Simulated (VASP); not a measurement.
Output of a VASP run:

File OSZICAR:
```
...
   5 F= -.12995140E+02 E0= -.12995558E+02  d E =-.161899E-01
       N       E                     dE             d eps       ncg     rms          rms(c)
DAV:   1    -0.129949452431E+02    0.19161E-03   -0.10021E+00   768   0.552E+00    0.187E-01
DAV:   2    -0.129969027836E+02   -0.19575E-02   -0.24341E-02   808   0.849E-01    0.732E-02
DAV:   3    -0.129969238164E+02   -0.21033E-04   -0.10563E-03  1152   0.124E-01    0.292E-02
DAV:   4    -0.129969345122E+02   -0.10696E-04   -0.52351E-05   776   0.280E-02    0.116E-02
DAV:   5    -0.129969380734E+02   -0.35612E-05   -0.65658E-06   592   0.104E-02
   6 F= -.12996938E+02 E0= -.12997431E+02  d E =-.179855E-02
       N       E                     dE             d eps       ncg     rms          rms(c)
DAV:   1    -0.129826958656E+02    0.14239E-01   -0.90282E+00   768   0.166E+01    0.558E-01
DAV:   2    -0.130005211249E+02   -0.17825E-01   -0.22071E-01   808   0.256E+00    0.219E-01
DAV:   3    -0.130007439614E+02   -0.22284E-03   -0.94704E-03  1152   0.377E-01    0.883E-02
DAV:   4    -0.130008323053E+02   -0.88344E-04   -0.52767E-04  1096   0.878E-02    0.360E-02
DAV:   5    -0.130008558929E+02   -0.23588E-04   -0.77208E-05   728   0.281E-02    0.889E-03
DAV:   6    -0.130008603834E+02   -0.44905E-05   -0.12815E-05   656   0.141E-02
   7 F= -.13000860E+02 E0= -.13001533E+02  d E =-.572086E-02
       N       E                     dE             d eps       ncg     rms          rms(c)
DAV:   1    -0.129279385586E+02    0.72917E-01   -0.36209E+01   768   0.331E+01    0.111E+00
DAV:   2    -0.130007735192E+02   -0.72835E-01   -0.89911E-01   824   0.517E+00    0.439E-01
DAV:   3    -0.130014207989E+02   -0.64728E-03   -0.36508E-02  1152   0.753E-01    0.182E-01
DAV:   4    -0.130018770813E+02   -0.45628E-03   -0.23776E-03  1088   0.187E-01    0.767E-02
DAV:   5    -0.130019990117E+02   -0.12193E-03   -0.36994E-04   984   0.612E-02    0.203E-02
DAV:   6    -0.130020152244E+02   -0.16213E-04   -0.55956E-05   696   0.288E-02    0.619E-03
DAV:   7    -0.130020208579E+02   -0.56335E-05   -0.11916E-05   640   0.138E-02
   8 F= -.13002021E+02 E0= -.13002874E+02  d E =-.688133E-02
       N       E                     dE             d eps       ncg     rms          rms(c)
DAV:   1    -0.129931604453E+02    0.88548E-02   -0.47469E+00   768   0.120E+01    0.411E-01
DAV:   2    -0.130024126012E+02   -0.92522E-02   -0.11602E-01   808   0.185E+00    0.158E-01
DAV:   3    -0.130025284746E+02   -0.11587E-03   -0.50980E-03  1216   0.273E-01    0.634E-02
DAV:   4    -0.130026016948E+02   -0.73220E-04   -0.29637E-04   992   0.657E-02    0.258E-02
DAV:   5    -0.130026239591E+02   -0.22264E-04   -0.46814E-05   712   0.245E-02    0.795E-03
DAV:   6    -0.130026275015E+02   -0.35425E-05   -0.69967E-06   608   0.110E-02
   9 F= -.13002628E+02 E0= -.13003443E+02  d E =-.748798E-02
       N       E                     dE             d eps       ncg     rms          rms(c)
DAV:   1    -0.129982879788E+02    0.43360E-02   -0.30747E+00   768   0.100E+01    0.349E-01
DAV:   2    -0.130038920724E+02   -0.56041E-02   -0.74663E-02   808   0.158E+00    0.134E-01
DAV:   3    -0.130040589960E+02   -0.16692E-03   -0.31460E-03  1176   0.218E-01    0.511E-02
DAV:   4    -0.130040829664E+02   -0.23970E-04   -0.12690E-04  1088   0.531E-02    0.182E-02
DAV:   5    -0.130040889506E+02   -0.59843E-05   -0.12830E-05   640   0.158E-02
  10 F= -.13004089E+02 E0= -.13004833E+02  d E =-.146145E-02
```

**OUTCAR**
```
------------------------ aborting loop because EDIFF is reached ----------------------------------------
  FORCE on cell =-STRESS in cart. coord.  units (eV):
  Direction    XX          YY          ZZ          XY          YZ          ZX
  --------------------------------------------------------------------------------------
  Total       -0.7947304     -0.3131742     -0.0049504      0.0000000      0.0000000      0.2029099
  in kB       -1.4266481     -0.5621899     -0.0088866      0.0000000      0.0000000      0.3642507
  external PRESSURE =      -0.6659082 kB  Pullay stress =       0.0000000 kB
  volume of cell :      892.51
      direct lattice vectors                 reciprocal lattice vectors
     9.569361875  0.000000000  0.000000000     0.104500176  0.000000000  0.000000000
     0.000000000  3.906675586  0.000000000     0.000000000  0.255972112  0.000000000
     0.000000000  0.000000000 23.873890732     0.000000000  0.000000000  0.041886763
 POSITION                                       TOTAL-FORCE (eV/Angst)
 -----------------------------------------------------------------------------------
      7.92372      0.97667      8.10650        -0.012893      0.000000     -0.007197
      1.52431      2.93001      9.15286        -0.010830     -0.000000     -0.010635
      4.78122      0.97667     10.26169        -0.006819      0.000000      0.006342
      7.96592      2.93001     11.36995        -0.020380      0.000000      0.005985
      1.60345      0.97667     12.50394         0.020380      0.000000     -0.005985
      4.78814      2.93001     13.61220         0.006819      0.000000     -0.006342
      8.04505      0.97667     14.72103         0.010830      0.000000      0.010635
      1.64564      2.93001     15.76739         0.012893      0.000000      0.007197
 -----------------------------------------------------------------------------------
    total drift:                                0.000000     -0.000000      0.000000
  FREE ENERGIE OF THE ION-ELECTRON SYSTEM (eV)
  ---------------------------------------------------
  free  energy   TOTEN  =       -13.0040889506 eV

  energy  without entropy=      -13.0063208249  energy(sigma->0) =      -13.00483291

 reached required accuracy - stopping structural energy minimisation
```
(Selected blocks of OUTCAR.)

### POSCAR
```
Ca(211) slab
1
    9.5693618746    -0.0000000000    -0.0000000000
   -0.0000000000     3.9066755859     0.0000000000
    0.0000000000     0.0000000000    23.8738907317
Ca
8
Direct
  0.8333330000   0.2500000000   0.3346660000
  0.1666670000   0.7500000000   0.3819040000
  0.5000000000   0.2500000000   0.4291430000
  0.8333330000   0.7500000000   0.4763810000
  0.1666670000   0.2500000000   0.5236190000
  0.5000000000   0.7500000000   0.5708570000
  0.8333330000   0.2500000000   0.6180960000
  0.1666670000   0.7500000000   0.6653340000
```

### Question
Write an INCAR and KPOINTS that could have produced this output.

### Answer
Several could match; the one computed here: the input of the run itself, PBE GGA, plane waves, VASP's PBE PAW potentials (set 64).

### INCAR
```
SYSTEM = Ca(211) slab
PREC = Normal
ENCUT = 400
EDIFF = 1E-5
NELM = 100
ALGO = Normal
LREAL = .FALSE.
LASPH = .TRUE.
ISMEAR = 1
SIGMA = 0.1
GGA = PE
LWAVE = .TRUE.
LCHARG = .FALSE.
NELMIN = 4
LDIPOL = .TRUE.
IDIPOL = 3
DIPOL = 0.5 0.5 0.5
IBRION = 2
ISIF = 2
NSW = 50
EDIFFG = -0.03
```

KPOINTS:
```
Automatic mesh
0
Gamma
3 7 1
0 0 0
```

POTCAR, in this order: Ca_sv (PBE.64 set). Program: vasp_std.

The cell is a thin slab with vacuum, built from Ca (fcc): (211) face.
